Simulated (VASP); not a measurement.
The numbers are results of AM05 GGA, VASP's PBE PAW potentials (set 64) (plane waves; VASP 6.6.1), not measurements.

Input for VASP

File KPOINTS:
```
k-points along high-symmetry lines
10
Line-mode
Reciprocal
  0.000000   0.000000   0.000000 ! GAMMA
  0.000000   0.000000   0.500000 ! X

  0.000000   0.000000   0.500000 ! X
  0.250000   0.250000   0.250000 ! P

  0.250000   0.250000   0.250000 ! P
  0.000000   0.500000  -0.000000 ! N

  0.000000   0.500000  -0.000000 ! N
  0.000000   0.000000   0.000000 ! GAMMA

  0.000000   0.000000   0.000000 ! GAMMA
  0.500000   0.500000  -0.500000 ! M

  0.500000   0.500000  -0.500000 ! M
  0.292017   0.707983  -0.292017 ! S

 -0.292017   0.292017   0.292017 ! S_0
  0.000000   0.000000   0.000000 ! GAMMA

  0.000000   0.000000   0.500000 ! X
 -0.084034   0.084034   0.500000 ! R

  0.500000   0.500000  -0.084034 ! G
  0.500000   0.500000  -0.500000 ! M
```

**POSCAR**
```
WSi2
1
   -1.5964153055     1.5964153055     3.9034072930
    1.5964153055    -1.5964153055     3.9034072930
    1.5964153055     1.5964153055    -3.9034072930
Si W
2 1
Direct
  0.6658581673   0.6658581673   1.0000000000
  0.3341418327   0.3341418327   0.0000000000
  1.0000000000   1.0000000000   0.0000000000
```

**INCAR**
```
SYSTEM = WSi2
PREC = Accurate; ENCUT = 520; LREAL = .False.
LASPH = .True.; ICHARG = 11
EDIFF = 1E-7; NELM = 100; ALGO = Normal
LMAXMIX = 6
ISMEAR = 0; SIGMA = 0.05
GGA = AM
LWAVE = .False.; LCHARG = .False.; LORBIT = 11
```

POTCAR, in this order: Si W_sv (PBE.64 set). Program: vasp_std. Read from the step before: CHGCAR.

Output

**OSZICAR**
```
       N       E                     dE             d eps       ncg     rms          rms(c)
DAV:   1     0.126592994868E+03    0.12659E+03   -0.11354E+04  2700   0.149E+03
DAV:   2    -0.210765485921E+02   -0.14767E+03   -0.14532E+03  3127   0.358E+02
DAV:   3    -0.251608783714E+02   -0.40843E+01   -0.39048E+01  3645   0.510E+01
DAV:   4    -0.251950066096E+02   -0.34128E-01   -0.34122E-01  3099   0.525E+00
DAV:   5    -0.251954193369E+02   -0.41273E-03   -0.41271E-03  3687   0.593E-01
DAV:   6    -0.251954292370E+02   -0.99001E-05   -0.99012E-05  3205   0.905E-02
DAV:   7    -0.251954295641E+02   -0.32707E-06   -0.32503E-06  3645   0.152E-02
DAV:   8    -0.251954295738E+02   -0.96888E-08   -0.11543E-07  2828   0.290E-03
   1 F= -.25195430E+02 E0= -.25194825E+02  d E =-.120885E-02
```

### OUTCAR
```
 val. band max:       12.2361284942   @ k =   0.0000   0.0000   0.0556

 cond. band min:      12.2692498226   @ k =   0.5000   0.5000  -0.2689



 k-point     1 :       0.0000    0.0000    0.0000
  band No.  band energies     occupation
      1     -61.7352      2.00000
      2     -25.9964      2.00000
      3     -25.9567      2.00000
      4     -25.9567      2.00000
      5      -2.1216      2.00000
      6       5.1126      2.00000
      7       8.3689      2.00000
      8       8.6488      2.00000
      9       9.2172      2.00000
     10       9.2172      2.00000
     11      12.7569      0.00000
     12      14.8371      0.00000
     13      14.9969      0.00000
     14      15.2860      0.00000
     15      15.2860      0.00000

 k-point     2 :       0.0000    0.0000    0.0556
  band No.  band energies     occupation
      1     -61.7347      2.00000
      2     -25.9950      2.00000
      3     -25.9637      2.00000
      4     -25.9628      2.00000
      5      -2.0194      2.00000
      6       5.2069      2.00000
      7       8.0018      2.00000
      8       8.6742      2.00000
      9       8.9396      2.00000
     10       9.5975      2.00000
     11      12.2361      1.02715
     12      14.8432      0.00000
     13      15.1707      0.00000
     14      15.3617      0.00000
     15      15.3894      0.00000

 k-point     3 :       0.0000    0.0000    0.1111
  band No.  band energies     occupation
      1     -61.7333      2.00000
      2     -25.9911      2.00000
      3     -25.9835      2.00000
      4     -25.9804      2.00000
      5      -1.7175      2.00000
      6       5.4742      2.00000
      7       7.4720      2.00000
      8       8.2851      2.00000
      9       8.7537      2.00000
     10      10.1029      2.00000
     11      11.1096      2.00000
     12      14.6391      0.00000
     13      15.5604      0.00000
     14      15.6083      0.00000
     15      15.8559      0.00000

...
```

The density is held fixed in this step, so its total energy and stress have no physical meaning. Unless said otherwise, spin-orbit coupling is left out, though it shifts the bands of the heavy elements here.

The compound is WSi2 in the MoSi2 type structure. It was relaxed first. It comes out as a metal: band 11 is empty at Γ and filled further along the line to X, so the "val. band max" and "cond. band min" lines of the OUTCAR don't bound a gap. They are only the highest filled and lowest empty states among the k-points of the path.
